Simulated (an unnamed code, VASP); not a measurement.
# Cross-check of NiS2 (1T-NiS2 monolayer) between VASP and the unnamed code, part 2 of 2

Aim: how closely do two programs agree when they are given the same cell, functional and k mesh? Of the first pair: The structure shown is the start of the unnamed-code relaxation below; VASP solves that cell, so the two are compared at the walk's first step.

VASP 6.6.1 and the unnamed code.

So far: Starting point; the unnamed code: relaxation, PBE with D3(BJ); VASP: single point, PBE with D3(BJ), start cell, pair 1.

**3. VASP: single point, PBE with D3(BJ), start cell, pair 1 (continued)**

Level of this step: PBE with D3(BJ), no spin polarisation; plane waves and PAW (S, Ni) (VASP).

Numbers of over 12 decimals in the logs are rounded to 6 here.

OUTCAR, selected parts (step 3):

```text
ion  position               nearest neighbor table
   1  0.667  0.333  0.323-   3 2.19   3 2.19   3 2.19
   2  0.333  0.667  0.396-   3 2.19   3 2.19   3 2.19
   3  0.000  0.000  0.359-   1 2.19   2 2.19   1 2.19   1 2.19   2 2.19   2 2.19

  LATTYP: Found a hexagonal cell.
 ALAT       =     3.3500000000
 C/A-ratio  =     8.3208432836

 Subroutine GETGRP returns: Found 12 space group operations
 (whereof  6 operations were pure point group operations)

The static configuration has the point symmetry C_3v.
 The point group associated with its full space group is D_3d.

 Found     19 irreducible k-points:

   k-points           NKPTS =     19   k-points in BZ     NKDIM =     19   number of bands    NBANDS=     17

   dimension x,y,z NGX =    28 NGY =   28 NGZ =  210
   dimension x,y,z NGXF=    56 NGYF=   56 NGZF=  420

   ENCUT  =  520.0 eV  38.22 Ry    6.18 a.u.   6.23  6.23 51.83*2*pi/ulx,y,z

   NELECT =      22.0000    total number of electrons

 k-points in reciprocal lattice and weights: Automatic mesh
   0.00000000  0.00000000  0.00000000       0.007
   0.08333333  0.00000000  0.00000000       0.042
   0.16666667  0.00000000  0.00000000       0.042
   0.25000000  0.00000000  0.00000000       0.042
   0.33333333  0.00000000  0.00000000       0.042
   0.41666667  0.00000000  0.00000000       0.042
   0.50000000  0.00000000  0.00000000       0.021
   0.08333333  0.08333333  0.00000000       0.042
   0.16666667  0.08333333  0.00000000       0.083
[...]
0.33333333  0.25000000  0.00000000       0.083
   0.33333333  0.33333333  0.00000000       0.014

 dipolmoment           0.000000      0.000000     -0.000003 electrons x Angstroem

 average (electrostatic) potential at core
       1 -95.4922       2 -95.4923       3 -95.9701

 E-fermi :  -3.1584

 k-point     1 :       0.0000    0.0000    0.0000
  band No.  band energies     occupation
    ...
      7      -6.3940      2.00000
      8      -4.7650      2.00000
      9      -4.1232      2.00000
     10      -3.9046      2.00000
     11      -3.9046      2.00000
     12      -1.7490      0.00000
     13      -1.7490      0.00000
     14       1.4407      0.00000
     15       1.5728      0.00000
     16       2.1914      0.00000
    ...

 k-point     2 :       0.0833    0.0000    0.0000
  band No.  band energies     occupation
    ...
      7      -6.4538      2.00000
      8      -4.9219      2.00000
      9      -4.1854      2.00000
     10      -4.0255      2.00000
     11      -3.9551      2.00000
     12      -2.0442      0.00000
     13      -1.7649      0.00000
     14       1.6371      0.00000
     15       1.7026      0.00000
     16       2.3160      0.00000
    ...

 k-point     3 :       0.1667    0.0000    0.0000
  band No.  band energies     occupation
    ...
      7      -6.6045      2.00000
      8      -5.3959      2.00000
      9      -4.5609      2.00000
     10      -4.3744      2.00000
     11      -3.5764      1.99953
     12      -2.7108      0.00026
     13      -1.7681      0.00000
     14       2.0118      0.00000
     15       2.0389      0.00000
     16       2.6735      0.00000
    ...

 Edisp (eV)   -0.72812

  Total       2.54014     2.54014     3.85991     0.00000     0.00000     0.00000
  in kB      15.02231    15.02230    22.82737     0.00000     0.00000     0.00000
  external pressure =       17.62 kB  Pullay stress =        0.00 kB

  energy-cutoff  :      520.00
  volume of cell :      270.91
      direct lattice vectors                 reciprocal lattice vectors
     3.350000000  0.000000000  0.000000000     0.298507463  0.172343370  0.000000000
    -1.675000000  2.901185000  0.000000000     0.000000000  0.344686740  0.000000000
     0.000000000  0.000000000 27.874825000     0.000000000  0.000000000  0.035874665

 POSITION                                       TOTAL-FORCE (eV/Angst)
 -----------------------------------------------------------------------------------
      1.67500      0.96706      9.00000        -0.000000     -0.000000     -1.903330
      0.00000      1.93412     11.03741         0.000000      0.000000      1.903330
      0.00000      0.00000     10.01871         0.000000     -0.000000     -0.000000
 -----------------------------------------------------------------------------------
    total drift:                                0.000000      0.000000     -0.001086

  FREE ENERGIE OF THE ION-ELECTRON SYSTEM (eV)
  ---------------------------------------------------
  free  energy   TOTEN  =       -14.8242155990 eV

  energy  without entropy=      -14.8235400979  energy(sigma->0) =      -14.82387785

 vacuum level on the upper side and lower side of the slab         2.120         2.120

 total charge
# of ion       s       p       d       tot
------------------------------------------
    1        1.371   2.298   0.000   3.669
    2        1.371   2.298   0.000   3.669
    3        0.532   0.804   8.373   9.709
--------------------------------------------------
tot          3.274   5.400   8.373  17.046

[... 3 further parts left out ...]
```

This run has no spin polarisation, so a moment on Ni, if there is one, isn't seen.

**4. Differences**

Known differences besides the potentials themselves: the unnamed code cuts the interaction across the vacuum, VASP repeats the sheet with a dipole correction (LDIPOL); the data sets hold 30 valence electrons in the unnamed code (on its default PAW (the set named soft_2) files) and 22 in VASP; the cutoff is 420 eV in the unnamed code and 520 eV in VASP. Total energies have different zeros and are not compared.

Forces (eV/Å; atoms numbered as in POSCAR):

| atom | unnamed code x, y, z | VASP x, y, z |
| --- | --- | --- |
| S1 | 0.000, 0.000, -1.949 | 0.000, 0.000, -1.903 |
| S2 | 0.000, 0.000, 1.949 | 0.000, 0.000, 1.903 |
| Ni3 | 0.000, 0.000, 0.000 | 0.000, 0.000, 0.000 |

The forces differ by 22 meV/Å r.m.s., which is 2.4 % of the r.m.s. force of 0.897 eV/Å (both taken over all components). Where the cell holds vacuum, a pressure given here is an average over it and none of the material.

**5. The unnamed code: relaxation, PBE with D3(BJ)**

This run makes the geometry at which the two programs are then compared.

The structure compared here is the end of the unnamed-code relaxation.

This is the run of step 2 again, met here at its other cell.

**6. VASP: single point, PBE with D3(BJ), relaxed cell, pair 2**

The same cell, functional, mesh and smearing now go to VASP, with its own data sets.

The input, INCAR:

```
SYSTEM = NiS2
PREC = Accurate
ENCUT = 520
EDIFF = 1E-06
NELM = 120
ISMEAR = -1
SIGMA = 0.05
LREAL = .FALSE.
ALGO = Normal
GGA = PE
IVDW = 12
NBANDS = 17
LASPH = .TRUE.
LORBIT = 11
LWAVE = .FALSE.
LCHARG = .FALSE.
ISIF = 2
LDIPOL = .TRUE.
IDIPOL = 3
DIPOL = 0.5 0.5 0.359
LVHAR = .TRUE.
GGA_COMPAT = .FALSE.
EFERMI = MIDGAP
NELMDL = -8
```

The input, POSCAR:

```
NiS2
1.0
    3.3161944163      0.0000000000      0.0000000000
   -1.6580972082      2.8719086084      0.0000000000
    0.0000000000      0.0000000000     27.8748254786
S Ni
2 1
Direct
    0.6666666667      0.3333333333      0.3171009254
    0.3333333333      0.6666666667      0.4017345254
    0.0000000000      0.0000000000      0.3594177254
```

The input, KPOINTS:

```
Automatic mesh
0
Gamma
12 12 1
0 0 0
```

The projector-augmented-wave data sets are S and Ni (PBE family, release 64).

The run is started by

```bash
$ mpirun -np 1 vasp_std
```

The program printed:

```text
[... set-up lines as in an earlier step ...]
 entering main loop
       N       E                     dE             d eps       ncg     rms          rms(c)
DAV:   1     0.159020168787E+03    0.15902E+03   -0.75530E+03   646   0.951E+02
DAV:   2     0.512318631573E+01   -0.15390E+03   -0.14644E+03   890   0.217E+02
DAV:   3    -0.168208267928E+02   -0.21944E+02   -0.21317E+02   768   0.858E+01
DAV:   4    -0.175020569466E+02   -0.68123E+00   -0.68052E+00   932   0.192E+01
[...]
DAV:  28    -0.143708108496E+02   -0.22746E-05   -0.62965E-08   637   0.190E-03    0.504E-04
DAV:  29    -0.143708121454E+02   -0.12958E-05   -0.29461E-08   604   0.100E-03    0.102E-04
DAV:  30    -0.143708128532E+02   -0.70780E-06   -0.19169E-08   615   0.564E-04
   1 F= -.15094695E+02 E0= -.15094505E+02  d E =-.378655E-03
```

Parts of OUTCAR (step 6):

```text
 Edisp (eV)   -0.72388

  Total      -0.07237    -0.07237    -0.06550     0.00000     0.00000     0.00000
  in kB      -0.43679    -0.43679    -0.39529     0.00000     0.00000     0.00000
  external pressure =       -0.42 kB  Pullay stress =        0.00 kB

 POSITION                                       TOTAL-FORCE (eV/Angst)
 -----------------------------------------------------------------------------------
      1.65810      0.95730      8.83913        -0.000000     -0.000000      0.020295
     -0.00000      1.91461     11.19828        -0.000000      0.000000     -0.020295
      0.00000      0.00000     10.01871         0.000000     -0.000000     -0.000000
 -----------------------------------------------------------------------------------
    total drift:                               -0.000000      0.000000      0.000038

  FREE ENERGIE OF THE ION-ELECTRON SYSTEM (eV)
  ---------------------------------------------------
  free  energy   TOTEN  =       -15.0946947063 eV

  energy  without entropy=      -15.0943160516  energy(sigma->0) =      -15.09450538

[... 1 part as in an earlier step ...]

[... 2 further parts left out ...]
[key lines of the parts left out:]
E-fermi :  -3.3300
```

**7. Differences**

What differs besides the data sets and the points named for the pairs above, as far as they apply: the data sets hold 30 valence electrons in the unnamed code (on its default PAW (the set named soft_2) files) and 22 in VASP. Total energies have different zeros and are not compared.

Both answers:

| quantity | unnamed code | VASP | difference |
| --- | --- | --- | --- |
| gap on the k mesh (eV) | 0.527 | 0.488 | +0.038 |

The largest component of a force difference here is 20 meV/Å. A gap on the mesh is an upper bound, since the band edges may lie between its points. Where the cell holds vacuum, a pressure given here is an average over it and none of the material.

**8. Results**

| Item | Value |
| --- | --- |
| r.m.s. force difference (single point, PBE with D3(BJ), start cell, pair 1) | 2.4 % of the r.m.s. force |
| difference in gap on the k mesh (single point, PBE with D3(BJ), relaxed cell, pair 2) | 0.038 eV |
| r.m.s. force difference (single point, PBE with D3(BJ), relaxed cell, pair 2) | 9.3 meV/Å |

In words: The r.m.s. force difference is 2.4 % of the r.m.s. force (single point, PBE with D3(BJ), start cell, pair 1), within the 3 % picked in this series as the mark of a large difference. The data sets hold unlike numbers of valence electrons (30 in the unnamed code and 22 in VASP), so part of the differences may come from the potentials. How closely two codes agree says nothing of how well the functional describes the real material.

[Lines on the potential files, build, host, timing and source positions are cut from VASP's logs without a mark.]

[Logs are printed without paths, hosts, clocks, repeated set-up lines and the standing remarks that a program may print on its own settings, such as how far it seeks lower states.]

[Hosts, paths, dates, database ids (printed as entryN), source tags and the programs' standing remarks are cut or masked in the printed files.]

[VASP runs that did not converge can be left out without a line of their own.]
